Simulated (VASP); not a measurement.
Computed with PBEsol GGA, VASP's PBE PAW potentials (set 64) (plane waves; VASP 6.6.1).

A VASP calculation is set up with these files.

KPOINTS:
```
Automatic mesh
0
Gamma
10 10 10
0 0 0
```

### INCAR
```
! general
SYSTEM=Ca
PREC  =Accurate
ENCUT =520
LREAL =F
LASPH =T

! electronic loop
EDIFF =1E-6
NELM  =100
ALGO  =Normal

! smearing
ISMEAR=1
SIGMA =0.1

! functional
GGA   =PS

! ions
IBRION=2
NSW   =60
ISIF  =3
EDIFFG=-0.01

! output
LWAVE =F
LCHARG=F
```

POSCAR:
```
Ca
1
    0.0000000000     2.7900000000     2.7900000000
    2.7900000000     0.0000000000     2.7900000000
    2.7900000000     2.7900000000     0.0000000000
Ca
1
Direct
  0.0000000000   0.0000000000   0.0000000000
```

POTCAR, in this order: Ca_sv (PBE.64 set). Program: vasp_std.

The run wrote:

OSZICAR:
```
       N       E                     dE             d eps       ncg     rms          rms(c)
DAV:   1     0.636508595266E+02    0.63651E+02   -0.52737E+03   846   0.102E+03
DAV:   2    -0.886558040131E+00   -0.64537E+02   -0.64236E+02   873   0.226E+02
DAV:   3    -0.208047718969E+01   -0.11939E+01   -0.11893E+01  1325   0.341E+01
DAV:   4    -0.213187447291E+01   -0.51397E-01   -0.51350E-01  1282   0.514E+00
DAV:   5    -0.213242434548E+01   -0.54987E-03   -0.54946E-03  1421   0.445E-01    0.231E+00
DAV:   6    -0.212804799516E+01    0.43764E-02   -0.74388E-03  1130   0.122E+00    0.139E+00
DAV:   7    -0.212560061526E+01    0.24474E-02   -0.13934E-02   917   0.176E+00    0.904E-02
DAV:   8    -0.212547406616E+01    0.12655E-03   -0.11310E-03   992   0.335E-01    0.189E-02
DAV:   9    -0.212548226552E+01   -0.81994E-05   -0.10835E-04  1454   0.903E-02    0.503E-03
DAV:  10    -0.212548235465E+01   -0.89126E-07   -0.68357E-06  1211   0.299E-02
   1 F= -.21254824E+01 E0= -.21256013E+01  d E =-.212548E+01
       N       E                     dE             d eps       ncg     rms          rms(c)
DAV:   1    -0.228320472952E+01   -0.15772E+00   -0.43476E+00   905   0.247E+01    0.239E+00
DAV:   2    -0.216037372111E+01    0.12283E+00   -0.37270E-01   889   0.787E+00    0.120E+00
DAV:   3    -0.212981467712E+01    0.30559E-01   -0.23219E-01  1130   0.441E+00    0.377E-01
DAV:   4    -0.213113453841E+01   -0.13199E-02   -0.16186E-02  1000   0.149E+00    0.193E-01
DAV:   5    -0.213395469103E+01   -0.28202E-02   -0.42994E-03  1295   0.345E-01    0.982E-02
DAV:   6    -0.213424055599E+01   -0.28586E-03   -0.45268E-04  1443   0.153E-01    0.360E-02
DAV:   7    -0.213422601461E+01    0.14541E-04   -0.36613E-05  1050   0.741E-02    0.585E-03
DAV:   8    -0.213422722245E+01   -0.12078E-05   -0.32299E-05  1353   0.308E-02    0.143E-03
DAV:   9    -0.213422788815E+01   -0.66570E-06   -0.19748E-07   523   0.507E-03
   2 F= -.21342279E+01 E0= -.21342272E+01  d E =-.874553E-02
       N       E                     dE             d eps       ncg     rms          rms(c)
DAV:   1    -0.217549477218E+01   -0.41268E-01   -0.11925E+00   890   0.131E+01    0.123E+00
DAV:   2    -0.214266783801E+01    0.32827E-01   -0.10601E-01   896   0.414E+00    0.635E-01
DAV:   3    -0.213414432625E+01    0.85235E-02   -0.65408E-02  1106   0.234E+00    0.211E-01
DAV:   4    -0.213447130629E+01   -0.32698E-03   -0.48476E-03   955   0.834E-01    0.103E-01
DAV:   5    -0.213527755458E+01   -0.80625E-03   -0.12664E-03  1312   0.192E-01    0.486E-02
DAV:   6    -0.213535029502E+01   -0.72740E-04   -0.13226E-04  1413   0.793E-02    0.149E-02
DAV:   7    -0.213533929173E+01    0.11003E-04   -0.22808E-05   977   0.596E-02    0.192E-02
DAV:   8    -0.213534513343E+01   -0.58417E-05   -0.25396E-05  1356   0.453E-02    0.807E-04
DAV:   9    -0.213534522846E+01   -0.95026E-07   -0.83725E-08   456   0.278E-03
   3 F= -.21353452E+01 E0= -.21352498E+01  d E =-.986287E-02
```

### OUTCAR
```
------------------------ aborting loop because EDIFF is reached ----------------------------------------
  FORCE on cell =-STRESS in cart. coord.  units (eV):
  Direction    XX          YY          ZZ          XY          YZ          ZX
  --------------------------------------------------------------------------------------
  Total        0.0042663      0.0042663      0.0042663      0.0000000      0.0000000     -0.0000000
  in kB        0.1682225      0.1682225      0.1682225      0.0000000      0.0000000     -0.0000000
  external PRESSURE =       0.1682225 kB  Pullay stress =       0.0000000 kB
  volume of cell :       40.63
      direct lattice vectors                 reciprocal lattice vectors
    -0.000000000  2.728665767  2.728665767    -0.183239738  0.183239738  0.183239738
     2.728665767  0.000000000  2.728665767     0.183239738 -0.183239738  0.183239738
     2.728665767  2.728665767 -0.000000000     0.183239738  0.183239738 -0.183239738
 POSITION                                       TOTAL-FORCE (eV/Angst)
 -----------------------------------------------------------------------------------
      0.00000      0.00000      0.00000         0.000000     -0.000000      0.000000
 -----------------------------------------------------------------------------------
    total drift:                               -0.000000     -0.000000     -0.000000
  FREE ENERGIE OF THE ION-ELECTRON SYSTEM (eV)
  ---------------------------------------------------
  free  energy   TOTEN  =        -2.1353452285 eV

  energy  without entropy=       -2.1350590662  energy(sigma->0) =       -2.13524984

 reached required accuracy - stopping structural energy minimisation
```
(Selected blocks of OUTCAR.)

**CONTCAR**
```
Ca
   1.00000000000000
    -0.0000000000000000    2.7286657673134069    2.7286657673134069
     2.7286657673134069    0.0000000000000000    2.7286657673134069
     2.7286657673134069    2.7286657673134069   -0.0000000000000000
  Ca
     1
Direct
     0.0000000000000000    0.0000000000000000    0.0000000000000000
```

**OUTCAR**
```
 val. band max:        2.0525527971   @ k =  -0.3000   0.4000   0.1000

 cond. band min:       2.1247621039   @ k =  -0.3000   0.5000   0.2000


 Fermi energy:         2.0674869784

 k-point     1 :       0.0000    0.0000    0.0000
  band No.  band energies     occupation
      1     -39.7267      2.00000
      2     -20.7129      2.00000
      3     -20.7129      2.00000
      4     -20.7129      2.00000
      5      -2.0614      2.00000
      6       4.4091      0.00000
      7       4.4091      0.00000
      8       4.4091      0.00000
      9       5.5359      0.00000

 k-point     2 :       0.1000    0.0000    0.0000
  band No.  band energies     occupation
      1     -39.7251      2.00000
      2     -20.7286      2.00000
      3     -20.7150      2.00000
      4     -20.7150      2.00000
      5      -1.8850      2.00000
      6       4.2206      0.00000
      7       4.4746      0.00000
      8       4.4746      0.00000
      9       5.4803      0.00000

 k-point     3 :       0.2000    0.0000    0.0000
  band No.  band energies     occupation
      1     -39.7209      2.00000
      2     -20.7694      2.00000
      3     -20.7205      2.00000
      4     -20.7205      2.00000
      5      -1.3743      2.00000
      6       3.7531     -0.00000
      7       4.5675      0.00000
      8       4.5675      0.00000
      9       5.4552      0.00000

 k-point     4 :       0.3000    0.0000    0.0000
  band No.  band energies     occupation
      1     -39.7158      2.00000
      2     -20.8194      2.00000
      3     -20.7274      2.00000
      4     -20.7274      2.00000
      5      -0.5890      2.00000
      6       3.1512     -0.00000
      7       4.4911      0.00000
      8       4.4911      0.00000
      9       5.7064      0.00000

 k-point     5 :       0.4000    0.0000    0.0000
  band No.  band energies     occupation
      1     -39.7116      2.00000
      2     -20.8593      2.00000
      3     -20.7329      2.00000
...
```

Energy and stress use the plane-wave basis of the starting cell.

The crystal is elemental Ca in the fcc structure, a metal: the "val. band max" and "cond. band min" are only the levels on this k-mesh next to the Fermi energy, not the edges of a gap. This run relaxes it. Symmetry was kept, so distortions that lower it aren't found.
